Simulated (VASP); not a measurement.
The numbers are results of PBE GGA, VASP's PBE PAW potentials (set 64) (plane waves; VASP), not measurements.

VASP input:

POSCAR:
```
PtS2
1
    1.7866998760    -3.0946550357     0.0000000000
    1.7866998760     3.0946550357     0.0000000000
    0.0000000000     0.0000000000     6.1396524263
Pt S
1 2
Direct
  0.0000000000   0.0000000000   0.0000000000
  0.3333330000   0.6666670000   0.1995896725
  0.6666670000   0.3333330000   0.8004103275
```

File KPOINTS:
```
Automatic
0
G
 7 7 4
0 0 0
```

### INCAR
```
SYSTEM  =  PtS2
PREC  =  Accurate; ENCUT  =  500; LREAL  =  .FALSE.
LASPH  =  .TRUE.
EDIFF  =  1E-6; NELM  =  100; ALGO  =  Normal
LMAXMIX  =  6
ISMEAR  =  0; SIGMA  =  0.05
GGA  =  PE
IBRION  =  2; NSW  =  40; ISIF  =  3
EDIFFG  =  -0.02; PSTRESS  =  50
LWAVE  =  .FALSE.; LCHARG  =  .FALSE.
```

POTCAR, in this order: Pt S (PBE.64 set). Program: vasp_std.

Output

OSZICAR:
```
...
  11 F= -.13685444E+02 E0= -.13685173E+02  d E =-.494622E-01
       N       E                     dE             d eps       ncg     rms          rms(c)
DAV:   1    -0.156661491923E+02   -0.39831E+00   -0.16167E+01   840   0.303E+01    0.451E+00
DAV:   2    -0.153935449598E+02    0.27260E+00   -0.14180E+00   889   0.130E+01    0.266E+00
DAV:   3    -0.153431895213E+02    0.50355E-01   -0.10190E-01   980   0.350E+00    0.117E+00
DAV:   4    -0.153268345155E+02    0.16355E-01   -0.95363E-02   903   0.195E+00    0.509E-01
DAV:   5    -0.153267380942E+02    0.96421E-04   -0.58770E-03   973   0.579E-01    0.263E-01
DAV:   6    -0.153267515162E+02   -0.13422E-04   -0.96777E-04  1001   0.325E-01    0.119E-01
DAV:   7    -0.153267578095E+02   -0.62933E-05   -0.18084E-04  1001   0.127E-01    0.412E-02
DAV:   8    -0.153267614549E+02   -0.36454E-05   -0.23424E-05  1057   0.419E-02    0.241E-02
DAV:   9    -0.153267616379E+02   -0.18300E-06   -0.22588E-06   787   0.145E-02
  12 F= -.13697310E+02 E0= -.13697056E+02  d E =-.613280E-01
       N       E                     dE             d eps       ncg     rms          rms(c)
DAV:   1    -0.153253961445E+02    0.13653E-02   -0.12879E-01   840   0.269E+00    0.363E-01
DAV:   2    -0.153232974352E+02    0.20987E-02   -0.10833E-02   896   0.112E+00    0.224E-01
DAV:   3    -0.153228971365E+02    0.40030E-03   -0.81651E-04   980   0.313E-01    0.892E-02
DAV:   4    -0.153227816506E+02    0.11549E-03   -0.68697E-04   889   0.168E-01    0.449E-02
DAV:   5    -0.153227835108E+02   -0.18602E-05   -0.44241E-05   994   0.508E-02    0.222E-02
DAV:   6    -0.153227841720E+02   -0.66121E-06   -0.65611E-06   994   0.271E-02
  13 F= -.13697513E+02 E0= -.13697224E+02  d E =-.615315E-01
       N       E                     dE             d eps       ncg     rms          rms(c)
DAV:   1    -0.153203904323E+02    0.23931E-02   -0.34242E-01   854   0.517E+00    0.889E-01
DAV:   2    -0.153104272478E+02    0.99632E-02   -0.38494E-02   917   0.220E+00    0.518E-01
DAV:   3    -0.153085161580E+02    0.19111E-02   -0.36054E-03   924   0.644E-01    0.204E-01
DAV:   4    -0.153080609534E+02    0.45520E-03   -0.23825E-03   896   0.336E-01    0.101E-01
DAV:   5    -0.153080680253E+02   -0.70719E-05   -0.80386E-05  1008   0.851E-02    0.603E-02
DAV:   6    -0.153080750970E+02   -0.70718E-05   -0.31919E-05   973   0.472E-02    0.157E-02
DAV:   7    -0.153080759975E+02   -0.90041E-06   -0.18604E-06   739   0.152E-02
  14 F= -.13698681E+02 E0= -.13698430E+02  d E =-.116784E-02
       N       E                     dE             d eps       ncg     rms          rms(c)
DAV:   1    -0.153149962225E+02   -0.69211E-02   -0.37135E-02   854   0.170E+00    0.287E-01
DAV:   2    -0.153139191374E+02    0.10771E-02   -0.42110E-03   917   0.736E-01    0.176E-01
DAV:   3    -0.153137064141E+02    0.21272E-03   -0.39491E-04   924   0.215E-01    0.714E-02
DAV:   4    -0.153136521870E+02    0.54227E-04   -0.26703E-04   896   0.111E-01    0.336E-02
DAV:   5    -0.153136504719E+02    0.17151E-05   -0.95943E-06   987   0.294E-02    0.200E-02
DAV:   6    -0.153136485029E+02    0.19690E-05   -0.35789E-06   917   0.163E-02    0.523E-03
DAV:   7    -0.153136482468E+02    0.25610E-06   -0.19089E-07   420   0.495E-03
  15 F= -.13699044E+02 E0= -.13698777E+02  d E =-.153107E-02
       N       E                     dE             d eps       ncg     rms          rms(c)
DAV:   1    -0.153132982507E+02    0.35025E-03   -0.17265E-02   840   0.893E-01    0.799E-02
DAV:   2    -0.153132551195E+02    0.43131E-04   -0.92543E-04  1099   0.215E-01    0.428E-02
DAV:   3    -0.153132413258E+02    0.13794E-04   -0.42021E-05   973   0.547E-02    0.261E-02
DAV:   4    -0.153132369302E+02    0.43956E-05   -0.80383E-06  1001   0.217E-02    0.860E-03
DAV:   5    -0.153132366200E+02    0.31020E-06   -0.21598E-06   519   0.153E-02
  16 F= -.13699523E+02 E0= -.13699246E+02  d E =-.478134E-03
       N       E                     dE             d eps       ncg     rms          rms(c)
DAV:   1    -0.153121140512E+02    0.11229E-02   -0.62220E-02   840   0.169E+00    0.152E-01
DAV:   2    -0.153119631243E+02    0.15093E-03   -0.33392E-03  1099   0.409E-01    0.805E-02
DAV:   3    -0.153119148443E+02    0.48280E-04   -0.15241E-04   973   0.105E-01    0.494E-02
DAV:   4    -0.153118993740E+02    0.15470E-04   -0.28697E-05  1001   0.413E-02    0.166E-02
DAV:   5    -0.153118981798E+02    0.11942E-05   -0.84880E-06   959   0.292E-02    0.930E-03
DAV:   6    -0.153118985704E+02   -0.39057E-06   -0.75023E-07   441   0.843E-03
  17 F= -.13699875E+02 E0= -.13699587E+02  d E =-.830282E-03
       N       E                     dE             d eps       ncg     rms          rms(c)
DAV:   1    -0.153099235878E+02    0.19746E-02   -0.15271E-02   840   0.998E-01    0.141E-01
DAV:   2    -0.153095839850E+02    0.33960E-03   -0.18805E-03   882   0.486E-01    0.965E-02
DAV:   3    -0.153095227070E+02    0.61278E-04   -0.11338E-04  1001   0.123E-01    0.374E-02
DAV:   4    -0.153095078461E+02    0.14861E-04   -0.12588E-04   861   0.670E-02    0.170E-02
DAV:   5    -0.153095076694E+02    0.17676E-06   -0.38952E-06   987   0.155E-02
  18 F= -.13700005E+02 E0= -.13699714E+02  d E =-.130427E-03
       N       E                     dE             d eps       ncg     rms          rms(c)
DAV:   1    -0.153061540504E+02    0.33538E-02   -0.71204E-02   840   0.215E+00    0.301E-01
DAV:   2    -0.153045695452E+02    0.15845E-02   -0.87728E-03   882   0.105E+00    0.206E-01
DAV:   3    -0.153042928485E+02    0.27670E-03   -0.51116E-04  1001   0.261E-01    0.817E-02
DAV:   4    -0.153042247719E+02    0.68077E-04   -0.58614E-04   868   0.144E-01    0.369E-02
DAV:   5    -0.153042223478E+02    0.24241E-05   -0.17354E-05   994   0.332E-02    0.305E-02
DAV:   6    -0.153042233269E+02   -0.97904E-06   -0.30200E-06   755   0.129E-02
  19 F= -.13700148E+02 E0= -.13699860E+02  d E =-.273175E-03
       N       E                     dE             d eps       ncg     rms          rms(c)
DAV:   1    -0.153040084829E+02    0.21386E-03   -0.18323E-03   847   0.296E-01    0.342E-02
DAV:   2    -0.153039962950E+02    0.12188E-04   -0.10673E-04   889   0.993E-02    0.220E-02
DAV:   3    -0.153039934441E+02    0.28509E-05   -0.59942E-06  1064   0.244E-02    0.101E-02
DAV:   4    -0.153039924285E+02    0.10156E-05   -0.53048E-06   875   0.153E-02    0.482E-03
DAV:   5    -0.153039925776E+02   -0.14907E-06   -0.40225E-07   420   0.465E-03
  20 F= -.13700207E+02 E0= -.13699920E+02  d E =-.590770E-04
       N       E                     dE             d eps       ncg     rms          rms(c)
DAV:   1    -0.153034065713E+02    0.58586E-03   -0.16249E-02   847   0.885E-01    0.111E-01
DAV:   2    -0.153033005702E+02    0.10600E-03   -0.96280E-04   889   0.303E-01    0.541E-02
DAV:   3    -0.153032758384E+02    0.24732E-04   -0.54898E-05  1057   0.752E-02    0.228E-02
DAV:   4    -0.153032676323E+02    0.82061E-05   -0.42823E-05   917   0.435E-02    0.123E-02
DAV:   5    -0.153032681262E+02   -0.49383E-06   -0.33250E-06   896   0.130E-02
  21 F= -.13700353E+02 E0= -.13700072E+02  d E =-.205501E-03
       N       E                     dE             d eps       ncg     rms          rms(c)
DAV:   1    -0.153022568666E+02    0.10108E-02   -0.64968E-02   847   0.176E+00    0.223E-01
DAV:   2    -0.153018331349E+02    0.42373E-03   -0.38776E-03   889   0.608E-01    0.108E-01
DAV:   3    -0.153017351370E+02    0.97998E-04   -0.21778E-04  1071   0.150E-01    0.457E-02
DAV:   4    -0.153017028033E+02    0.32334E-04   -0.16952E-04   917   0.866E-02    0.241E-02
DAV:   5    -0.153017040242E+02   -0.12209E-05   -0.13234E-05   938   0.259E-02    0.111E-02
DAV:   6    -0.153017043516E+02   -0.32736E-06   -0.10184E-06   478   0.950E-03
  22 F= -.13700538E+02 E0= -.13700264E+02  d E =-.389764E-03
```

### OUTCAR
```
------------------------ aborting loop because EDIFF is reached ----------------------------------------
  FORCE on cell =-STRESS in cart. coord.  units (eV):
  Direction    XX          YY          ZZ          XY          YZ          ZX
  --------------------------------------------------------------------------------------
  Total        1.6327929      1.6327931      1.5592230      0.0000000     -0.0000000      0.0000000
  in kB       50.9875993     50.9876080     48.6902175      0.0000000     -0.0000000      0.0000000
  external PRESSURE =       0.2218083 kB  Pullay stress =      50.0000000 kB
  volume of cell :       51.31
      direct lattice vectors                 reciprocal lattice vectors
     1.787068731 -3.095294101 -0.000000000     0.279787784 -0.161535539 -0.000000000
     1.787068731  3.095294101 -0.000000000     0.279787784  0.161535539 -0.000000000
     0.000000000  0.000000000  4.637713752     0.000000000  0.000000000  0.215623485
 POSITION                                       TOTAL-FORCE (eV/Angst)
 -----------------------------------------------------------------------------------
      0.00000      0.00000      0.00000         0.000000     -0.000000      0.000000
      1.78707      1.03177      1.20528        -0.000000     -0.000000     -0.004358
      1.78707     -1.03177      3.43243         0.000000      0.000000      0.004358
 -----------------------------------------------------------------------------------
    total drift:                               -0.000000      0.000000      0.000000
  FREE ENERGIE OF THE ION-ELECTRON SYSTEM (eV)
  ---------------------------------------------------
  free  energy   TOTEN  =       -15.3017043516 eV

  energy  without entropy=      -15.3011561472  energy(sigma->0) =      -15.30143025
  enthalpy is  TOTEN    =       -13.7005377112 eV   P V=        1.6011666404

 reached required accuracy - stopping structural energy minimisation
```
(Selected blocks of OUTCAR.)

CONTCAR:
```
PtS2
   1.00000000000000
     1.7870687310997937   -3.0952941006715777   -0.0000000000000000
     1.7870687310997937    3.0952941006715777   -0.0000000000000000
     0.0000000000000002    0.0000000000000001    4.6377137520144593
  Pt              S
     1     2
Direct
     0.0000000000000000    0.0000000000000000    0.0000000000000000
     0.3333330000000032    0.6666669999999968    0.2598877511313896
     0.6666669999999968    0.3333330000000032    0.7401122488686106
```

OUTCAR:
```
 val. band max:        7.8491071253   @ k =   0.0000   0.1429   0.2500

 cond. band min:       8.1273225495   @ k =   0.1429   0.1429   0.5000


 Fermi energy:         8.0928909371

 k-point     1 :       0.0000    0.0000    0.0000
  band No.  band energies     occupation
      1      -7.9208      2.00000
      2      -4.4231      2.00000
      3       0.4060      2.00000
      4       0.9859      2.00000
      5       0.9859      2.00000
      6       3.8470      2.00000
      7       3.8470      2.00000
      8       5.6068      2.00000
      9       6.5084      2.00000
     10       6.5084      2.00000
     11       8.1818      0.01189
     12       9.2532      0.00000
     13       9.2533      0.00000
     14      11.6850      0.00000
     15      13.1847      0.00000

 k-point     2 :       0.1429    0.0000    0.0000
  band No.  band energies     occupation
      1      -7.6665      2.00000
      2      -4.6070      2.00000
      3       0.6875      2.00000
      4       1.1521      2.00000
      5       1.2681      2.00000
      6       3.4399      2.00000
      7       3.6689      2.00000
      8       4.9974      2.00000
      9       6.2316      2.00000
     10       6.3554      2.00000
     11       7.4429      2.00000
     12       9.3758      0.00000
     13       9.3990      0.00000
     14      12.8452      0.00000
     15      13.9994      0.00000

 k-point     3 :       0.2857    0.0000    0.0000
  band No.  band energies     occupation
      1      -6.9809      2.00000
      2      -5.0109      2.00000
      3       1.3040      2.00000
      4       1.5280      2.00000
      5       1.7935      2.00000
      6       2.3911      2.00000
      7       3.4825      2.00000
      8       4.3458      2.00000
      9       5.7085      2.00000
     10       5.7272      2.00000
     11       6.3085      2.00000
     12       9.3973      0.00000
     13       9.8781      0.00000
     14      13.2111      0.00000
     15      15.0620      0.00000
...
```

Energy and stress use the plane-wave basis of the starting cell. Without a dispersion term in the relaxation, distances and binding between the weakly bound layers, chains or molecules are unreliable, and so is what depends on them. Unless said otherwise, spin-orbit coupling is left out, though it shifts the bands of the heavy elements here.

The compound is PtS2 in the 1T layered structure. This run relaxes it under an external pressure of 5 GPa. Symmetry was kept, so distortions that lower it aren't found. The k-mesh is coarse (spacing up to 0.34 per Å, 2π included), so the numbers may not be converged in it. The printed "val. band max" and "cond. band min" do not mark a gap: band 11, the last that the 22 valence electrons would fill, lies above the Fermi energy at Γ and is nearly empty there, so the bands overlap and the compressed cell is metallic in this PBE run.
